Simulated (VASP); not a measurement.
Method: PBE GGA, VASP's PBE PAW potentials (set 64) (plane waves; VASP).

A VASP calculation is set up with these files.

**POSCAR**
```
Ni3Si
1
    3.5966970000     0.0000000000     0.0000000000
    0.0000000000     3.5966970000     0.0000000000
    0.0000000000     0.0000000000     3.5966970000
Si Ni
1 3
Direct
 -0.0004000000   0.0122380000  -0.0082190000
  0.0060970000   0.4985000000   0.5063370000
  0.4897710000  -0.0022410000   0.5098840000
  0.5045320000   0.4915030000  -0.0080020000
```

INCAR:
```
SYSTEM = Ni3Si
PREC = Accurate; ENCUT = 300; LREAL = .False.
LASPH = .True.
EDIFF = 1E-6; NELM = 100; ALGO = Normal
LMAXMIX = 4
ISMEAR = 0; SIGMA = 0.272
GGA = PE
ISIF = 2
LWAVE = .False.; LCHARG = .False.
```

**KPOINTS**
```
Automatic mesh
0
Gamma
7 7 7
0 0 0
```

POTCAR, in this order: Si Ni (PBE.64 set). Program: vasp_std.

The run wrote:

OSZICAR:
```
       N       E                     dE             d eps       ncg     rms          rms(c)
DAV:   1     0.150235606120E+03    0.15024E+03   -0.11095E+04  7224   0.139E+03
DAV:   2    -0.194805538221E+02   -0.16972E+03   -0.16320E+03  7229   0.305E+02
DAV:   3    -0.269495846950E+02   -0.74690E+01   -0.71560E+01  8030   0.814E+01
DAV:   4    -0.271198848279E+02   -0.17030E+00   -0.16964E+00  8108   0.110E+01
DAV:   5    -0.271257942155E+02   -0.59094E-02   -0.59071E-02  8590   0.199E+00    0.181E+01
DAV:   6    -0.276561905545E+02   -0.53040E+00   -0.58457E+01  8094   0.116E+02    0.184E+01
DAV:   7    -0.235879715458E+02    0.40682E+01   -0.17086E+01  8125   0.645E+01    0.357E+00
DAV:   8    -0.235709183528E+02    0.17053E-01   -0.77049E-01  7499   0.588E+00    0.139E+00
DAV:   9    -0.235582790509E+02    0.12639E-01   -0.49860E-02 10554   0.535E+00    0.102E+00
DAV:  10    -0.235531076498E+02    0.51714E-02   -0.15299E-02  9844   0.411E+00    0.515E-01
DAV:  11    -0.235510149838E+02    0.20927E-02   -0.30148E-03  9695   0.668E-01    0.193E-01
DAV:  12    -0.235512973369E+02   -0.28235E-03   -0.18482E-03 11074   0.146E+00    0.267E-01
DAV:  13    -0.235508209899E+02    0.47635E-03   -0.10125E-03 10385   0.115E+00    0.387E-02
DAV:  14    -0.235508220895E+02   -0.10996E-05   -0.10184E-04  8325   0.126E-01    0.178E-02
DAV:  15    -0.235508184603E+02    0.36293E-05   -0.11884E-05 10209   0.664E-02    0.641E-03
DAV:  16    -0.235508181093E+02    0.35096E-06   -0.12767E-06  4209   0.282E-02
   1 F= -.23550818E+02 E0= -.23512308E+02  d E =-.770211E-01
```

File OUTCAR:
```
------------------------ aborting loop because EDIFF is reached ----------------------------------------
  FORCE on cell =-STRESS in cart. coord.  units (eV):
  Direction    XX          YY          ZZ          XY          YZ          ZX
  --------------------------------------------------------------------------------------
  Total       -3.7519156     -3.7093950     -3.7740721     -0.0142528     -0.0062140     -0.0234031
  in kB     -129.1968964   -127.7327042   -129.9598532     -0.4907951     -0.2139769     -0.8058837
  external PRESSURE =    -128.9631513 kB  Pullay stress =       0.0000000 kB
  volume of cell :       46.53
      direct lattice vectors                 reciprocal lattice vectors
     3.596697000  0.000000000  0.000000000     0.278032873  0.000000000  0.000000000
     0.000000000  3.596697000  0.000000000     0.000000000  0.278032873  0.000000000
     0.000000000  0.000000000  3.596697000     0.000000000  0.000000000  0.278032873
 POSITION                                       TOTAL-FORCE (eV/Angst)
 -----------------------------------------------------------------------------------
      3.59526      0.04402      3.56714        -0.034647     -0.203131      0.201784
      0.02193      1.79295      1.82114        -0.298599      0.085713     -0.339681
      1.76156      3.58864      1.83390         0.310347     -0.105535     -0.407700
      1.81465      1.76779      3.56792         0.022899      0.222954      0.545597
 -----------------------------------------------------------------------------------
    total drift:                                0.002116     -0.002920      0.000204
  FREE ENERGIE OF THE ION-ELECTRON SYSTEM (eV)
  ---------------------------------------------------
  free  energy   TOTEN  =       -23.5508181093 eV

  energy  without entropy=      -23.4737970182  energy(sigma->0) =      -23.51230756
```
(Selected blocks of OUTCAR.)

At this cut-off the stress carries a Pulay error, which pulls relaxed volumes low.

The structure is a typed Ni3Si crystal (Pm-3m). The cell was not relaxed at this level, atoms are displaced from their ideal sites. The run is not spin-polarised, so no magnetic state was tried.
